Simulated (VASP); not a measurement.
## KMgH$_{3}$ (space group Pm-3m): computed properties

Level of theory: PBEsol GGA, VASP's PBE PAW potentials (set 64) (plane waves; VASP).

* **space group**: Pm-3m (221)
* **cell**: a = 3.968 Å, b = 3.968 Å, c = 3.968 Å, α = 90.00°, β = 90.00°, γ = 90.00°
* **volume per atom**: 12.50 Å³/atom
* **band gap (over mesh and band path)**: 2.39 eV
* **smallest direct gap (over mesh and band path)**: 4.59 eV
* **band-edge character**: indirect, X to R
* **density**: 1.77 g/cm³
* **mean ε∞ (DFPT)**: 3.68
* **mean ε∞ (independent particles)**: 3.81

```cif
data_H3KMg
_chemical_formula_sum 'K1 Mg1 H3'
_space_group_name_H-M_alt 'P 1'
_space_group_IT_number 1
_cell_length_a 3.96799
_cell_length_b 3.96799
_cell_length_c 3.96799
_cell_angle_alpha 90.000
_cell_angle_beta 90.000
_cell_angle_gamma 90.000
loop_
_space_group_symop_operation_xyz
  'x, y, z'
loop_
_atom_site_label
_atom_site_type_symbol
_atom_site_fract_x
_atom_site_fract_y
_atom_site_fract_z
_atom_site_occupancy
K1 K 0.00000 0.00000 0.00000 1
Mg1 Mg 0.50000 0.50000 0.50000 1
H1 H 0.50000 0.00000 0.50000 1
H2 H 0.00000 0.50000 0.50000 1
H3 H 0.50000 0.50000 0.00000 1
```

The structure comes from a computed database's KMgH3 entry (Pm-3m); how it stands against other phases isn't given here. It was relaxed first. Symmetry was kept, so distortions that lower it aren't found.
